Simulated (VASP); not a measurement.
# A VASP study of SnSe2 (BLYP + D4): structure first, properties next, part 2 of 4

What structure and properties does BLYP + D4 give SnSe2, and how near are they to the measured ones? The start is a cell from a database of measured crystal structures.

VASP 6.6.1, plane waves and PAW; the level of theory is named at each step.

So far, gap on the k-mesh (eV): step 2 (full relaxation (BLYP + D4)) 0.253. The relaxed cell has a = 3.908, c = 5.857 Å (conventional setting).

## (3) Single point with fields (BLYP + D4)

Level of this step: BLYP with D4; plane waves and PAW (Sn_d, Se) (VASP).

A single point on the relaxed cell gives a clean self-consistent state, with density, ELF and potential written out.

The input, INCAR:

```
SYSTEM = SnSe2
PREC = Accurate
ENCUT = 400
EDIFF = 1E-06
NELM = 100
ISMEAR = -1
SIGMA = 0.05
LREAL = .FALSE.
ALGO = Normal
GGA = B5
ALDAX = 1
AGGAX = 1
AGGAC = 1
ALDAC = 0
IVDW = 13
VDW_S6 = 1
VDW_S8 = 2.34076671
VDW_A1 = 0.44488865
VDW_A2 = 4.0933009
LORBIT = 11
LWAVE = .FALSE.
LCHARG = .TRUE.
ISIF = 2
LELF = .TRUE.
LVHAR = .TRUE.
```

The input, POSCAR:

```
SnSe2
1.0
    3.9075611574      0.0000000000      0.0000000000
   -1.9537805787      3.3840472291      0.0000000000
    0.0000000000      0.0000000000      5.8568729576
Sn Se
1 2
Direct
    0.0000000000      0.0000000000      0.0000000000
    0.6666666667      0.3333333333      0.7273948134
    0.3333333333      0.6666666667      0.2726051866
```

The input, KPOINTS:

```
Automatic mesh
0
Gamma
7 7 4
0 0 0
```

Potentials, in the order of the species: Sn_d and Se (PBE family, release 64).

Launch:

```console
mpirun -np 1 vasp_std
```

Output:

```text
[banner, memory and clock lines left out]
running    1 mpi-ranks, on    1 nodes
 distrk:  each k-point on    1 cores,    1 groups
 distr:  one band on    1 cores,    1 groups

 POSCAR found type information on POSCAR SnSe
 POSCAR found :  2 types and       3 ions
 [... a notice as in an earlier step ...]

 LDA part: xc-table for (Slater(with rela. corr.)+VWN5), standard interpolation
 POSCAR, INCAR and KPOINTS ok, starting setup
 FFT: planning ... GRIDC
 FFT: planning ... GRID_SOFT
 FFT: planning ... GRID
 WAVECAR not read
 entering main loop
       N       E                     dE             d eps       ncg     rms          rms(c)
DAV:   1     0.179150723849E+03    0.17915E+03   -0.10845E+04   960   0.146E+03
DAV:   2     0.743316183255E+01   -0.17172E+03   -0.16865E+03  1098   0.350E+02
DAV:   3    -0.964027605988E+01   -0.17073E+02   -0.16555E+02  1168   0.109E+02
DAV:   4    -0.101896443922E+02   -0.54937E+00   -0.54820E+00  1173   0.207E+01
DAV:   5    -0.102027080287E+02   -0.13064E-01   -0.13062E-01  1360   0.321E+00    0.457E+00
DAV:   6    -0.986904302923E+01    0.33366E+00   -0.98848E-01  1389   0.982E+00    0.299E+00
DAV:   7    -0.986247214108E+01    0.65709E-02   -0.17059E-01  1118   0.253E+00    0.121E+00
DAV:   8    -0.986429478787E+01   -0.18226E-02   -0.12074E-02  1152   0.103E+00    0.327E-01
DAV:   9    -0.986497415055E+01   -0.67936E-03   -0.17284E-03  1142   0.359E-01    0.851E-02
DAV:  10    -0.986495312328E+01    0.21027E-04   -0.16621E-04  1214   0.890E-02    0.339E-02
DAV:  11    -0.986497553637E+01   -0.22413E-04   -0.41483E-05  1080   0.518E-02    0.185E-02
DAV:  12    -0.986497402426E+01    0.15121E-05   -0.21952E-06   967   0.137E-02    0.751E-03
DAV:  13    -0.986497375725E+01    0.26701E-06   -0.60979E-07   616   0.613E-03
   1 F= -.12125458E+02 E0= -.12124739E+02  d E =-.143824E-02
```

The job ended after 36 s (1 MPI rank of Intel Xeon Platinum 8488C (Sapphire Rapids), shared host; peak memory 0.18 GiB).

From OUTCAR (step 3):

```text
  LATTYP: Found a hexagonal cell.
 ALAT       =     3.9075611574
 C/A-ratio  =     1.4988563766

The static configuration has the point symmetry D_3d.

 Found     28 irreducible k-points:

   ENCUT  =  400.0 eV  29.40 Ry    5.42 a.u.   6.37  6.37  9.55*2*pi/ulx,y,z

   NELECT =      26.0000    total number of electrons

 E-fermi :   5.0267

 k-point     1 :       0.0000    0.0000    0.0000
  band No.  band energies     occupation
    ...
      9       3.9724      2.00000
     10       3.9724      2.00000
     11       4.0607      2.00000
     12       4.0607      2.00000
     13       4.7893      1.98283
     14       5.1379      0.19531
     15       7.6913      0.00000
     16       9.1167      0.00000
     17       9.1167      0.00000

 k-point     2 :       0.1429   -0.0000    0.0000
  band No.  band energies     occupation
    ...
      9       2.3036      2.00000
     10       3.2437      2.00000
     11       3.2576      2.00000
     12       4.4584      1.99998
     13       4.8846      1.88985
     14       6.3631      0.00000
     15       8.2658      0.00000
     16       8.8643      0.00000
     17       9.3194      0.00000

  DFT-D4 for vdW energy calculation

  Edisp (eV):   -2.26048

  Total      -0.00362    -0.00362    -0.02240    -0.00000     0.00000     0.00000
  in kB      -0.07495    -0.07495    -0.46330    -0.00000     0.00000     0.00000
  external pressure =       -0.20 kB  Pullay stress =        0.00 kB

  energy-cutoff  :      400.00
  volume of cell :       77.45
      direct lattice vectors                 reciprocal lattice vectors
     3.907561157  0.000000000  0.000000000     0.255914101  0.147752075  0.000000000
    -1.953780579  3.384047229  0.000000000     0.000000000  0.295504150  0.000000000
     0.000000000  0.000000000  5.856872958     0.000000000  0.000000000  0.170739575

 POSITION                                       TOTAL-FORCE (eV/Angst)
 -----------------------------------------------------------------------------------
      0.00000      0.00000      0.00000        -0.000000     -0.000000      0.000000
      1.95378      1.12802      4.26026         0.000000     -0.000000      0.006295
     -0.00000      2.25603      1.59661        -0.000000      0.000000     -0.006295
 -----------------------------------------------------------------------------------
    total drift:                               -0.000000      0.000000      0.000000

  FREE ENERGIE OF THE ION-ELECTRON SYSTEM (eV)
  ---------------------------------------------------
  free  energy   TOTEN  =       -12.1254580347 eV

  energy  without entropy=      -12.1240197933  energy(sigma->0) =      -12.12473891

[... 5 parts as in an earlier step ...]

[... 6 further parts left out ...]
```

This step gave:

- SCF cycles: 13
- free energy (TOTEN): -12.13 eV
- pressure: -0.02044 GPa

Valence electrons inside each PAW sphere by angular momentum. Sphere charges, by row:

```csv
atom,s (e),p (e),d (e),tot (e)
Sn1,1.095,0.972,10.08,12.14
Se2,1.499,2.303,0.026,3.828
Se3,1.499,2.303,0.026,3.828
```

Valence density in the ac plane at fractional y = 0.000, with atoms of Sn within 0.2 Å of it. It is the smooth field of the valence electrons, not physical close to the nuclei.

Values in e/Å³, 20 rows by 14 columns, each cell a mean:
```
 9  7  3  1  0  0  0  0  0  0  0  1  4  8
 5  4  1  1  0  0  0  0  0  0  0  1  2  4
 1  1  0  0  0  0  0  0  0  0  0  0  1  1
 0  0  0  0  0  0  0  0  0  0  0  0  0  0
 0  0  0  0  0  0  0  0  0  0  0  0  0  0
 0  0  0  0  0  0  0  0  0  0  0  0  0  0
 0  0  0  0  0  0  0  0  0  0  0  0  0  0
 0  0  0  0  0  0  0  0  0  0  0  0  0  0
 0  0  0  0  0  0  0  0  0  0  0  0  0  0
 0  0  0  0  0  0  0  0  0  0  0  0  0  0
 0  0  0  0  0  0  0  0  0  0  0  0  0  0
 0  0  0  0  0  0  0  0  0  0  0  0  0  0
 0  0  0  0  0  0  0  0  0  0  0  0  0  0
 0  0  0  0  0  0  0  0  0  0  0  0  0  0
 0  0  0  0  0  0  0  0  0  0  0  0  0  0
 0  0  0  0  0  0  0  0  0  0  0  0  0  0
 1  1  0  0  0  0  0  0  0  0  0  0  0  1
 3  2  1  0  0  0  0  0  0  0  0  0  1  2
 8  6  3  1  0  0  0  0  0  0  0  1  4  7
12  9  4  1  0  0  0  0  0  0  0  1  5 10
```
Columns run along a (3.9 Å), rows up along c (5.9 Å). Atoms in or near the plane, at fractional coordinates: Sn at (0.00, 0.00).

ELF in the ac plane at fractional y = 0.000, with atoms of Sn within 0.2 Å of it. It is the smooth field of the valence electrons, not physical close to the nuclei.

Ten even steps from '0' (0.00) to '9' (0.75), each cell a mean:
```
11343321234421
12444433344542
44445666664444
33346888876433
22347899986422
11247999986311
00136899975200
00024677753100
00001233321000
00000111100000
00001122211000
00013456542100
00135899975200
00146999986310
22347999986422
33346899986433
44445677765444
33544555544443
11353322234421
31243211134411
```
Columns run along a (3.9 Å), rows up along c (5.9 Å). Atoms in or near the plane, at fractional coordinates: Sn at (0.00, 0.00).

Electrostatic potential energy in the ac plane at fractional y = 0.000, with atoms of Sn within 0.2 Å of it. With pseudopotentials it is smooth inside the atoms' cores, unlike the true potential.

Values in eV, 20 rows by 14 columns, each cell a mean:
```
-91 -88 -62 -27  -6  -1   1   2   1  -2 -10 -37 -74 -89
-78 -69 -43 -16  -3   0   1   2   1  -1  -5 -23 -52 -73
-36 -29 -14  -4  -1   0   1   1   1   0  -2  -6 -19 -32
 -9  -7  -3  -1   0   0  -1  -1  -1   0   0  -2  -4  -8
 -1   0   1   1   1   0  -2  -2  -1   0   1   1   0   0
  2   2   2   2   1   0  -2  -2  -1   0   2   2   2   2
  3   3   3   3   2   1   0  -1   0   1   3   3   3   3
  4   4   4   4   3   2   1   1   2   3   3   4   4   4
  4   4   4   4   4   3   3   3   3   4   4   4   4   4
  4   4   4   4   4   4   4   4   4   4   4   4   4   4
  4   4   4   4   4   4   3   3   3   4   4   4   4   4
  4   4   4   4   3   3   2   2   2   3   4   4   4   4
  4   4   3   3   3   1   0   0   0   2   3   3   4   4
  3   3   3   3   2   0  -1  -2  -1   1   2   3   3   3
  0   0   1   1   1  -1  -2  -2  -2   0   1   1   1   0
 -3  -3  -1   0   1   0  -1  -2  -1   0   0   0  -2  -3
-28 -22 -10  -3  -1   0   0   0   0   0  -1  -4 -14 -24
-63 -53 -31 -10  -2   0   1   1   1   0  -3 -15 -39 -57
-91 -86 -58 -25  -5   0   1   2   1  -1  -8 -34 -70 -88
-91 -91 -68 -32  -7  -1   1   2   1  -2 -12 -42 -80 -91
```
Columns run along a (3.9 Å; values clipped at the 3rd and 97th percentile), rows up along c (5.9 Å). Atoms in or near the plane, at fractional coordinates: Sn at (0.00, 0.00).

In this run the pressure is -0.02 GPa, small enough to go on.

## (4) Bands along the symmetry lines (BLYP + D4)

Levels along the symmetry lines show where the bands peak and cross; KPOINTS_OPT computes them in the converged potential.

INCAR: that of step 3 with these lines changed.

```diff
@@ -21,5 +21,2 @@
 LWAVE = .FALSE.
-LCHARG = .TRUE.
-ISIF = 2
-LELF = .TRUE.
-LVHAR = .TRUE.
+LCHARG = .FALSE.
```

POSCAR is that of step 3.

KPOINTS is that of step 3.

The input, KPOINTS_OPT:

```
Line mode
16
Line-mode
Reciprocal
  0.00000000   0.00000000   0.00000000 GAMMA
  0.50000000   0.00000000   0.00000000 M

  0.50000000   0.00000000   0.00000000 M
  0.33333333   0.33333333   0.00000000 K

  0.33333333   0.33333333   0.00000000 K
  0.00000000   0.00000000   0.00000000 GAMMA

  0.00000000   0.00000000   0.00000000 GAMMA
  0.00000000   0.00000000   0.50000000 A

  0.00000000   0.00000000   0.50000000 A
  0.50000000   0.00000000   0.50000000 L

  0.50000000   0.00000000   0.50000000 L
  0.33333333   0.33333333   0.50000000 H

  0.33333333   0.33333333   0.50000000 H
  0.00000000   0.00000000   0.50000000 A

  0.50000000   0.00000000   0.50000000 L
  0.50000000   0.00000000   0.00000000 M

  0.33333333   0.33333333   0.00000000 K
  0.33333333   0.33333333   0.50000000 H
```

Launch:

```console
mpirun -np 1 vasp_std
```

Output:

```text
[... set-up lines as in an earlier step ...]
 entering main loop
       N       E                     dE             d eps       ncg     rms          rms(c)
[... 13 cycles as in an earlier step ...]
   1 F= -.12125458E+02 E0= -.12124739E+02  d E =-.143824E-02
 Start KPOINTS_OPT (optional k-point list driver)
k-point batch [1-28\144]
       N       E                     dE             ncg
DAV:   1     0.376831229849E+03   -0.14511E+05      972
DAV:   2    -0.435312808463E+04   -0.47300E+04     1095
DAV:   3    -0.482927379472E+04   -0.47615E+03     1173
DAV:   4    -0.484357452226E+04   -0.14301E+02     1169
DAV:   5    -0.484394404510E+04   -0.36952E+00     1385
DAV:   6    -0.484395061811E+04   -0.65730E-02     1198
DAV:   7    -0.484395077863E+04   -0.16052E-03     1410
DAV:   8    -0.484395077999E+04   -0.13527E-05      918
DAV:   9    -0.484395078018E+04   -0.19187E-06      844
[...]
k-point batch [141-144\144]
       N       E                     dE             ncg
DAV:   1     0.183711154863E+05   -0.31796E+04      137
DAV:   2     0.177114003243E+05   -0.65972E+03      152
DAV:   3     0.176485608253E+05   -0.62839E+02      181
DAV:   4     0.176470690626E+05   -0.14918E+01      157
DAV:   5     0.176470203463E+05   -0.48716E-01      198
DAV:   6     0.176470200221E+05   -0.32423E-03      157
DAV:   7     0.176470200111E+05   -0.10982E-04      207
DAV:   8     0.176470200111E+05   -0.54322E-07      124
```

Run time: 98 s. Hardware: 1 MPI rank; peak memory 0.2 GiB.

From OUTCAR (step 4):

```text
The static configuration has the point symmetry D_3d.

 Found     28 irreducible k-points:

   NELECT =      26.0000    total number of electrons

 E-fermi :   5.0267

  DFT-D4 for vdW energy calculation

  Edisp (eV):   -2.26048

[... 20 parts as in an earlier step ...]
```

Spin-orbit coupling is off here; with elements this heavy it splits and shifts levels by tenths of an eV or more.

Numbers from this step:

- least gap on mesh and path: 0.1982 eV
- least direct gap on mesh and path: 0.3486 eV
- valence top at k: 0.06667, 0.06667, 0

The electronic bands at the labelled points (eV, zero at the valence-band top; v1 is the highest filled band, c1 the lowest empty one):

```csv
point,v4,v3,v2,v1,c1,c2
Γ,-0.97,-0.88,-0.88,-0.15,0.20,2.75
0.47 of the way,-2.49,-2.16,-0.42,-0.34,1.52,3.39
M,-3.36,-2.86,-1.92,-0.52,0.98,3.30
0.53 of the way,-3.27,-3.16,-1.90,-1.66,0.70,4.81
K,-3.46,-3.22,-2.20,-2.20,0.34,6.03
0.53 of the way,-3.32,-1.45,-1.44,-0.35,1.44,4.28
Γ,-0.97,-0.88,-0.88,-0.15,0.20,2.75
0.47 of the way,-1.12,-1.12,-0.67,-0.67,1.28,2.71
A,-1.20,-1.20,-0.52,-0.52,2.03,2.52
0.47 of the way,-2.06,-1.84,-1.52,-0.94,0.97,4.03
L,-2.47,-2.03,-1.33,-1.30,0.51,3.83
0.47 of the way,-3.57,-2.96,-0.76,-0.64,1.12,3.98
H,-4.38,-3.93,-0.40,-0.40,1.93,4.02
0.47 of the way,-2.92,-2.42,-1.23,-0.94,1.42,3.94
A,-1.20,-1.20,-0.52,-0.52,2.03,2.52
jump to L,-2.47,-2.03,-1.33,-1.30,0.51,3.83
0.47 of the way,-2.81,-2.68,-1.10,-0.93,0.30,3.71
M,-3.36,-2.86,-1.92,-0.52,0.98,3.30
jump to K,-3.46,-3.22,-2.20,-2.20,0.34,6.03
0.53 of the way,-4.08,-3.64,-1.15,-1.15,1.18,4.90
H,-4.38,-3.93,-0.40,-0.40,1.93,4.02
```

Of the projections kept (Sn, Se), the largest for each band there; the rest of the weight can lie on other orbitals:

```
point       v4       v3       v2       v1       c1       c2
    Γ  Se 0.79  Se 0.93  Se 0.93  Se 0.85  Se 0.58  Sn 0.55
    M  Se 0.78  Se 0.71  Se 0.85  Se 0.93  Se 0.65  Sn 0.61
    K  Se 0.68  Se 0.64  Se 0.93  Se 0.93  Se 0.60  Se 0.60
    Γ  Se 0.79  Se 0.93  Se 0.93  Se 0.85  Se 0.58  Sn 0.55
    A  Se 0.83  Se 0.83  Se 0.93  Se 0.93  Se 0.64  Sn 0.68
    L  Se 0.67  Se 0.72  Se 0.84  Se 0.94  Se 0.67  Se 0.63
```

The electronic bands as a text plot (rows in eV, shown from -7.5 to 2.5 only):

```
    2.3 |
    1.9 |                        ++++         +++     ++        +
    1.5 |  +++           +++    +    +       +   +++++         +
    1.0 | +   ++++      +   +         +     +               + +
    0.6 |         ++  ++       +       +++++            +  + +
    0.2 |+          ++       ++                          ++
   -0.2 |****             *****               **
   -0.6 |*********       *   * *******      ******   ***   **  **
   -1.0 |*    *         * *********** ***  *      *** *****
   -1.5 | *       *    * **     *   *******         *** *     *
   -1.9 | **   ****** * *   *        ******         **     ***
   -2.3 |   **      *****   *    *      ****       **   *
   -2.7 |  *  ****    *    *      ****     *      ** *** ****
   -3.1 |    **  *****    **          *     *    ** *      * *
   -3.6 |   *  **   *******                 **  *  *        ***
   -4.0 |    *******   **              *     *** **         * ***
   -4.4 |                               *     ****         *   **
   -4.8 |                                *****          ***
   -5.2 |
   -5.7 |                        ****                ***
   -6.1 |                       *    **             *
   -6.5 |****             ******       *           *
   -6.9 |    **         **              *         *
   -7.3 |      *********                 *********      *********
         Γ      M    K        Γ   A       L    H       A|L M|K  H
```

The path lowers the gap by 0.06 eV against the mesh alone, so a band edge lies off the mesh.

## (5) Density of states (BLYP + D4)

Here the states are counted by energy and projected on the atoms. The mesh is finer than in the run before.

INCAR: that of step 4 with these lines changed.

```diff
@@ -5,3 +5,3 @@
 NELM = 100
-ISMEAR = -1
+ISMEAR = -5
 SIGMA = 0.05
@@ -22 +22,2 @@
 LCHARG = .FALSE.
+NEDOS = 2001
```

POSCAR is that of step 4.

The input, KPOINTS:

```
Automatic mesh
0
Gamma
10 10 6
0 0 0
```

Launch:

```console
mpirun -np 1 vasp_std
```

Output:

```text
[... set-up lines as in an earlier step ...]
 entering main loop
       N       E                     dE             d eps       ncg     rms          rms(c)
DAV:   1     0.177952786193E+03    0.17795E+03   -0.10940E+04  2472   0.145E+03
DAV:   2     0.752274995806E+01   -0.17043E+03   -0.16781E+03  2812   0.343E+02
DAV:   3    -0.965678962942E+01   -0.17180E+02   -0.16887E+02  3009   0.110E+02
DAV:   4    -0.101933786618E+02   -0.53659E+00   -0.53597E+00  3067   0.205E+01
DAV:   5    -0.102052674899E+02   -0.11889E-01   -0.11887E-01  3593   0.303E+00    0.457E+00
DAV:   6    -0.987258845399E+01    0.33268E+00   -0.97839E-01  3576   0.982E+00    0.300E+00
DAV:   7    -0.986560608549E+01    0.69824E-02   -0.16761E-01  2791   0.252E+00    0.121E+00
DAV:   8    -0.986742293757E+01   -0.18169E-02   -0.11922E-02  3050   0.102E+00    0.327E-01
DAV:   9    -0.986809686777E+01   -0.67393E-03   -0.16765E-03  2919   0.353E-01    0.860E-02
DAV:  10    -0.986807624389E+01    0.20624E-04   -0.15965E-04  3107   0.881E-02    0.343E-02
DAV:  11    -0.986809837225E+01   -0.22128E-04   -0.41212E-05  2713   0.508E-02    0.174E-02
DAV:  12    -0.986809692496E+01    0.14473E-05   -0.22625E-06  2404   0.136E-02    0.746E-03
DAV:  13    -0.986809667646E+01    0.24849E-06   -0.65591E-07  1575   0.640E-03
   1 F= -.12128581E+02 E0= -.12128581E+02  d E =0.000000E+00
```

Wall time 69 s (1 MPI rank); peak memory 0.22 GiB.

Parts of OUTCAR (step 5):

```text
   k-points           NKPTS =     72   k-points in BZ     NKDIM =     72   number of bands    NBANDS=     17

   NELECT =      26.0000    total number of electrons

 E-fermi :   4.9197

 k-point     1 :       0.0000    0.0000    0.0000
  band No.  band energies     occupation
    ...
      9       3.9717      2.00000
     10       3.9717      2.00000
     11       4.0599      2.00000
     12       4.0599      2.00000
     13       4.7900      2.00000
     14       5.1382      0.00000
     15       7.6912      0.00000
     16       9.1164      0.00000
     17       9.1164      0.00000

  DFT-D4 for vdW energy calculation

  Edisp (eV):   -2.26048

  Total      -0.01911    -0.01911    -0.00443     0.00000     0.00000     0.00000
  in kB      -0.39524    -0.39524    -0.09156     0.00000     0.00000     0.00000
  external pressure =       -0.29 kB  Pullay stress =        0.00 kB

 POSITION                                       TOTAL-FORCE (eV/Angst)
 -----------------------------------------------------------------------------------
      0.00000      0.00000      0.00000         0.000000      0.000000     -0.000000
      1.95378      1.12802      4.26026         0.000000     -0.000000      0.008761
     -0.00000      2.25603      1.59661        -0.000000      0.000000     -0.008761
 -----------------------------------------------------------------------------------
    total drift:                               -0.000000      0.000000      0.000000

  FREE ENERGIE OF THE ION-ELECTRON SYSTEM (eV)
  ---------------------------------------------------
  free  energy   TOTEN  =       -12.1285809540 eV

  energy  without entropy=      -12.1285809540  energy(sigma->0) =      -12.12858095

[... 6 parts as in an earlier step ...]

[... 10 further parts left out ...]
```

This step gave:

- irreducible k-points: 72
- Fermi energy: 4.920 eV
- pressure: -0.02940 GPa
- valence top at k: 0.1, 0, 0
- conduction bottom at k: 0, 0.4, 0.3333
- gap on the k-mesh: 0.1221 eV
- least direct gap on the k-mesh: 0.3482 eV

The density of states has structure finer than the step of the table below, so its rows give means over 1 eV, whole bins alone (the curve runs from -12.0 to 3.68 eV). Peaks (eV: height): total -7.4: 3.48, -2.5: 2.89, -1.3: 3.33, -0.6: 4.00; Se p -2.5: 1.15, -1.3: 1.63, -0.6: 2.24, 1.4: 0.898; Sn p -4.1: 0.280, -3.3: 0.369, -2.8: 0.379, -1.3: 0.185; Sn s -7.4: 1.76, -6.5: 0.680, 0.9: 0.465; Se s -7.2: 0.16, -6.5: 0.235, -2.5: 0.0412.

States under -12.0 eV and over 3.7 eV are left out. The density of states by energy, zero at the valence-band top; means over each step; values in states/eV/cell:

```csv
energy (eV),total,Se p,Sn p,Sn s,Se s
-8,0,0,0,0,0
-7,1.56,0.186,0.00135,0.749,0.118
-6,0.422,0.0524,3.7e-4,0.168,0.0756
-5,0.277,0.0860,0.0400,3.4e-4,0.00364
-4,1.56,0.514,0.224,0.00504,0.0209
-3,2.43,0.908,0.327,0.0142,0.0292
-2,2.10,0.914,0.202,0.0130,0.0244
-1,3.13,1.64,0.104,0.0186,0.0233
0,0.554,0.305,0.00983,0.0123,0.00556
1,1.65,0.652,0.0294,0.346,0.0173
2,0.305,0.129,0.00669,0.0655,0.00433
3,0.210,0.0215,0.0638,8.9e-4,0.0172
```

The gap on this mesh is 0.12 eV. In the top eV of the valence band the largest shares in the PAW spheres are Se p 55 %; in the lowest eV of the conduction band, Se p 38 % and Sn s 21 %. The rest lies in smaller channels or between the spheres.

[end of part 2 of 4]

[Lines on the potential files, build, host, timing and source positions are cut from VASP's logs without a mark.]

[Logs are printed without paths, hosts, clocks, repeated set-up lines and the standing remarks that a program may print on its own settings, such as how far it seeks lower states.]

[Hosts, paths, dates, database ids (printed as entryN), source tags and the programs' standing remarks are cut or masked in the printed files.]

[A measured line is paired with the nearest computed mode of its activity, which favours agreement.]

[In band tables of VASP the shares of atoms and orbitals are scaled to a sum of 1 inside the atoms' spheres.]
